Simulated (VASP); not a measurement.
VASP runs on Ag (fcc) share one base input (PBE GGA, plane waves, VASP's PBE PAW potentials (set 64)) and change the settings named in each case.

### POSCAR
```
Ag
1
    0.0000000000     2.0992770000     2.0088190000
    2.0882910000     0.0000000000     2.0088190000
    2.0882910000     2.0992770000     0.0000000000
Ag
1
Direct
  0.0000000000   0.0000000000   0.0000000000
```

**KPOINTS**
```
Automatic mesh
0
Gamma
14 14 14
0 0 0
```

### INCAR
```
SYSTEM = Ag
PREC = Accurate
ENCUT = 400
EDIFF = 1E-6
NELM = 100
ALGO = Normal
LREAL = .FALSE.
LASPH = .TRUE.
ISMEAR = 1
SIGMA = 0.1
GGA = PE
LMAXMIX = 4
LWAVE = .FALSE.
LCHARG = .FALSE.
ISIF = 2
```

POTCAR, in this order: Ag (PBE.64 set). Program: vasp_std.

```json
[
 {"change": "base run", "E(σ→0) (eV/atom)": "-2.7145", "−TS (eV)": "-0.0001"},
 {"change": "ISMEAR = 0, NELECT = 10.5, SIGMA = 0.05", "E(σ→0) (eV/atom)": "-6.2937", "−TS (eV)": "-0.0002"},
 {"change": "ISMEAR = 0, NELECT = 10.9, SIGMA = 0.05", "E(σ→0) (eV/atom)": "-3.4942", "−TS (eV)": "-0.0007"},
 {"change": "ISMEAR = 0, NELECT = 10.98, SIGMA = 0.05", "E(σ→0) (eV/atom)": "-2.8726", "−TS (eV)": "-0.0004"},
 {"change": "ISMEAR = 0, NELECT = 11.02, SIGMA = 0.05", "E(σ→0) (eV/atom)": "-2.5556", "−TS (eV)": "-0.0003"},
 {"change": "ISMEAR = 0, NELECT = 11.1, SIGMA = 0.05", "E(σ→0) (eV/atom)": "-1.9035", "−TS (eV)": "-0.0003"},
 {"change": "ISMEAR = 0, NELECT = 11.5, SIGMA = 0.05", "E(σ→0) (eV/atom)": "?", "−TS (eV)": "-0.0005"}
]
```

Problem. What belongs in the gap?

Solution. 
- ISMEAR = 0, NELECT = 11.5, SIGMA = 0.05, E(σ→0) (eV/atom): 1.6854

Charged cells carry a uniform compensating background.

Left out are runs that ran out of time, are held back, or changed the cell or the kind of run, fixed moments of cells without a moment, rows past the twelfth, gaps on odd meshes, pressures of charged cells and columns that move by less than the noise.

The compound is Ag in the fcc structure. The cell was not relaxed at this level, it is distorted from the ideal structure.
